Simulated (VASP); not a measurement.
Calculation: r2SCAN meta-GGA, VASP's PBE PAW potentials (set 64) (plane waves; VASP).

VASP input:

### INCAR
```
IBRION = 2   ! conjugate gradients
SYSTEM = HfO2
EDIFF = 1E-6   ! SCF stop (eV)
NELM = 100   ! most electronic steps
METAGGA = R2SCAN
LCHARG = F
LMAXMIX = 6   ! l cut-off of mixed one-centre charges
ALGO = Normal   ! blocked Davidson
ENCUT = 620
SIGMA = 0.05
PSTRESS = 450
LASPH = T   ! aspherical one-centre terms
ISIF = 3
LWAVE = F
PREC = Accurate
LMIXTAU = T
ISMEAR = 0
NSW = 40   ! most ionic steps
EDIFFG = -0.02   ! ionic stop
LREAL = F   ! projection in real space or not
```

**KPOINTS**
```
kpoints
0
Gamma
8 8 8
```

File POSCAR:
```
HfO2
1
   -0.0000000000     2.4138307555     2.4138307555
    2.4138307555    -0.0000000000     2.4138307555
    2.4138307555     2.4138307555    -0.0000000000
Hf O
1 2
Direct
  1.0000000000   0.0000000000   0.0000000000
  0.2500000000   0.2500000000   0.2500000000
  0.7500000000   0.7500000000   0.7500000000
```

POTCAR, in this order: Hf_pv O (PBE.64 set). Program: vasp_std.

Output of the run:

OUTCAR:
```
 ion  position               nearest neighbor table
   1  0.000  0.000  0.000-   2 2.09   3 2.09   3 2.09   3 2.09   3 2.09   2 2.09   2 2.09   2 2.09
  LATTYP: Found a face centered cubic cell.
 ALAT       =     4.8276615110
 Subroutine PRICEL returns:
 Original cell was already a primitive cell.
 Subroutine GETGRP returns: Found 48 space group operations
The static configuration has the point symmetry O_h .
The dynamic configuration has the point symmetry O_h .
 Subroutine INISYM returns: Found 48 space group operations
 Subroutine IBZKPT returns following result:
 Found     29 irreducible k-points:

 Following reciprocal coordinates:
            Coordinates               Weight
  0.000000  0.000000  0.000000      1.000000
  0.125000  0.000000  0.000000      8.000000
  0.250000  0.000000  0.000000      8.000000
  0.375000  0.000000  0.000000      8.000000
  0.500000  0.000000  0.000000      4.000000
  0.125000  0.125000  0.000000      6.000000
  0.250000  0.125000  0.000000     24.000000
  0.375000  0.125000  0.000000     24.000000
  0.500000  0.125000  0.000000     24.000000
 -0.375000  0.125000  0.000000     24.000000
 -0.250000  0.125000  0.000000     24.000000
 -0.125000  0.125000  0.000000     12.000000
  0.250000  0.250000  0.000000      6.000000
  0.375000  0.250000  0.000000     24.000000
  0.500000  0.250000  0.000000     24.000000
 -0.375000  0.250000  0.000000     24.000000
 -0.250000  0.250000  0.000000     12.000000
  0.375000  0.375000  0.000000      6.000000
  0.500000  0.375000  0.000000     24.000000
 -0.375000  0.375000  0.000000     12.000000
  0.500000  0.500000  0.000000      3.000000
  0.375000  0.250000  0.125000     24.000000
  0.500000  0.250000  0.125000     48.000000
 -0.375000  0.250000  0.125000     24.000000
  0.500000  0.375000  0.125000     24.000000
...
```

**OSZICAR**
```
       N       E                     dE             d eps       ncg     rms          rms(c)
DAV:   1     0.777696376429E+02    0.77770E+02   -0.15172E+04   870   0.176E+03
DAV:   2    -0.761950986035E+02   -0.15396E+03   -0.15079E+03  1115   0.372E+02
DAV:   3    -0.798318661472E+02   -0.36368E+01   -0.36343E+01  1129   0.567E+01
DAV:   4    -0.798499377882E+02   -0.18072E-01   -0.18070E-01  1059   0.425E+00
DAV:   5    -0.798500807705E+02   -0.14298E-03   -0.14298E-03  1136   0.335E-01    0.710E+01
DAV:   6    -0.676091372863E+02    0.12241E+02   -0.14279E+01  1003   0.338E+01    0.509E+01
DAV:   7    -0.702140496363E+02   -0.26049E+01   -0.43228E+00  1017   0.184E+01    0.258E+01
DAV:   8    -0.625666461363E+02    0.76474E+01   -0.23974E+00   870   0.186E+01    0.492E+00
DAV:   9    -0.678668683045E+02   -0.53002E+01   -0.10770E+00   870   0.113E+01    0.856E+00
DAV:  10    -0.680884687602E+02   -0.22160E+00   -0.60382E-01   968   0.677E+00    0.412E-01
DAV:  11    -0.680771498056E+02    0.11319E-01   -0.17883E-02   940   0.147E+00    0.335E-01
DAV:  12    -0.680785838604E+02   -0.14341E-02   -0.20372E-03   982   0.581E-01    0.458E-01
DAV:  13    -0.680806304833E+02   -0.20466E-02   -0.10841E-03  1010   0.447E-01    0.159E-01
DAV:  14    -0.680804214755E+02    0.20901E-03   -0.34223E-04  1038   0.195E-01    0.113E-01
DAV:  15    -0.680803917612E+02    0.29714E-04   -0.14394E-04  1115   0.884E-02    0.491E-02
DAV:  16    -0.680803948410E+02   -0.30798E-05   -0.76891E-06   933   0.390E-02    0.263E-02
DAV:  17    -0.680803979804E+02   -0.31394E-05   -0.28774E-06   947   0.141E-02    0.131E-02
DAV:  18    -0.680804006631E+02   -0.26827E-05   -0.88475E-07   666   0.116E-02    0.291E-03
DAV:  19    -0.680804007292E+02   -0.66088E-07   -0.19770E-07   491   0.527E-03
   1 F= -.60179941E+02 E0= -.60179941E+02  d E =-.601799E+02
```

OUTCAR:
```
------------------------ aborting loop because EDIFF is reached ----------------------------------------
  FORCE on cell =-STRESS in cart. coord.  units (eV):
  Direction    XX          YY          ZZ          XY          YZ          ZX
  --------------------------------------------------------------------------------------
  Total        7.9053424      7.9053424      7.9053424      0.0000000     -0.0000000     -0.0000000
  in kB      450.2780999    450.2780999    450.2780999      0.0000000     -0.0000000     -0.0000000
  external PRESSURE =       0.2780999 kB  Pullay stress =     450.0000000 kB
  volume of cell :       28.13
      direct lattice vectors                 reciprocal lattice vectors
     0.000000000  2.413830755  2.413830755    -0.207139626  0.207139626  0.207139626
     2.413830755  0.000000000  2.413830755     0.207139626 -0.207139626  0.207139626
     2.413830755  2.413830755  0.000000000     0.207139626  0.207139626 -0.207139626
 POSITION                                       TOTAL-FORCE (eV/Angst)
 -----------------------------------------------------------------------------------
      0.00000      0.00000      0.00000        -0.000000      0.000000     -0.000000
      1.20692      1.20692      1.20692        -0.000000     -0.000000     -0.000000
      3.62075      3.62075      3.62075         0.000000      0.000000      0.000000
 -----------------------------------------------------------------------------------
    total drift:                                0.000000      0.000000      0.000000
  FREE ENERGIE OF THE ION-ELECTRON SYSTEM (eV)
  ---------------------------------------------------
  free  energy   TOTEN  =       -68.0804007292 eV

  energy  without entropy=      -68.0804007292  energy(sigma->0) =      -68.08040073
  enthalpy is  TOTEN    =       -60.1799407667 eV   P V=        7.9004599625

 reached required accuracy - stopping structural energy minimisation
```
(Selected blocks of OUTCAR.)

The compound is HfO2 in the fluorite structure, the high-temperature cubic form, which at ambient pressure is unstable at low temperature; there the monoclinic form is the stable one, and at the pressure of this run a denser orthorhombic form (cotunnite type) is. It was relaxed first under an external pressure of 45 GPa.
